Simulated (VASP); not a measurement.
Input:

```yaml
crystal:
  lattice:
    - [2.08422, -3.60998, 0.00000]
    - [2.08422, 3.60998, 0.00000]
    - [0.00000, 0.00000, 5.69407]
  atoms:
    - { symbol: Mn, position: [0.00000, 0.00000, 0.50000], spin: 3.5 }
    - { symbol: Mn, position: [0.00000, 0.00000, 0.00000], spin: 3.5 }
    - { symbol: Sb, position: [0.33333, 0.66667, 0.25000], spin: -0.1 }
    - { symbol: Sb, position: [0.66667, 0.33333, 0.75000], spin: -0.1 }
```

Calculation: RPBE GGA, VASP's PBE PAW potentials (set 64) (plane waves; VASP 6.6.1). Numerical set-up: 520 eV cut-off, 10×10×6 Γ-centred mesh, tetrahedra with Blöchl corrections, potentials Mn_pv Sb.

Unless said otherwise, spin-orbit coupling is left out, though it shifts the bands of the heavy elements here.

Question: What does the run give for the cell moment, energy per atom (σ→0), band gap (on the k-mesh) with the smallest direct gap where there is one?

Answer: 
```yaml
band gap (on the k-mesh): none (metal, semimetal or under 0.01 eV)
cell_moment: 6.80 μB
energy per atom (σ→0): -6.216 eV/atom
```

Question: Give the moment on each site (PAW-sphere projection).

Answer: 
```tsv
site	moment (μB)
Mn1	3.45
Mn2	3.45
Sb3	-0.14
Sb4	-0.14
```

The absolute energy has meaning only against runs of the same code, potentials and settings.

The compound is MnSb in the NiAs type structure. It was relaxed first.
